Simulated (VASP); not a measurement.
VASP input:

File POSCAR:
```
KNbO3
1.0
  3.9605223386   0.0000000000   0.0000000000
  0.0000000000   2.8418223755   2.8609196044
  0.0000000000  -2.8418223755   2.8609196044
Nb K O
1 1 3
Cartesian
  0.0000000000  -0.0000000000   5.7139012978
  1.9802611693   0.0000000000   2.9333257861
  1.9802611693  -0.0000000000   0.1950286926
  0.0000000000   1.4309321775   1.6096906381
  0.0000000000  -1.4309321775   1.6096906381
```

### INCAR
```
# general
SYSTEM  =KNbO3
PREC    =Accurate
ENCUT   =520   # plane-wave cut-off (eV)
LREAL   =.FALSE.
LASPH   =.TRUE.   # aspherical one-centre terms

# electronic loop
EDIFF   =1E-6
NELM    =100   # most electronic steps
ALGO    =Normal   # blocked Davidson
LMAXMIX =4
LMIXTAU =.TRUE.

# smearing
ISMEAR  =0   # Gaussian
SIGMA   =0.05   # width (eV)

# functional
METAGGA =R2SCAN
LUSE_VDW=.TRUE.
BPARAM  =11.95
CPARAM  =0.0093

# ions
IBRION  =2
NSW     =60
ISIF    =3   # ions, shape and volume
EDIFFG  =-0.02   # ionic stop

# output
LWAVE   =.FALSE.
LCHARG  =.FALSE.
```

**KPOINTS**
```
Automatic
0
Gamma
5 5 5
0 0 0
```

POTCAR, in this order: Nb_sv K_sv O (PBE.64 set). Program: vasp_std.

**Question.** Translate this r2SCAN+rVV10 calculation to the unnamed code.

**Answer.** One equivalent input (not run):
Unnamed-code input:
```yaml
crystal:
  lattice:
    - [3.9605223, 0.0000000, 0.0000000]
    - [0.0000000, 2.8418224, 2.8609196]
    - [0.0000000, -2.8418224, 2.8609196]
  atoms:
    - { symbol: Nb, position: [0.0000000, 0.9986127, 0.9986127] }
    - { symbol: K, position: [0.5000000, 0.5126544, 0.5126544] }
    - { symbol: O, position: [0.5000000, 0.0340850, 0.0340850] }
    - { symbol: O, position: [0.0000000, 0.5330871, 0.0295609] }
    - { symbol: O, position: [0.0000000, 0.0295609, 0.5330871] }
kpoints:
  mp_grid: { grid: [5, 5, 5] }
hamiltonian:
  xc: r2scan
  dispersion: rvv10
  pseudopotentials: { kind: paw }
scf:
  occupations: { method: gaussian, width: 0.05 }
  max_iter: 100
relax:
  max_steps: 60
  f_tol: 0.02
  cell: {}
output: { forces: true, stress: true, eigenvalues: true }
```
The two are equivalent in intent, not identical: each code has its own PAW files, so the cut-off isn't converted (ENCUT is set for VASP's; basis.ecutwfc is left out, and the unnamed code then takes the one that its files recommend); the unnamed code stops its SCF on the density residual and VASP on the energy change (EDIFF).

The structure comes from a measured KNbO3 entry (Amm2) of the Crystallography Open Database, whose conditions weren't checked. This run relaxes it. Symmetry was kept, so distortions that lower it aren't found. The start is the result of an earlier pass.
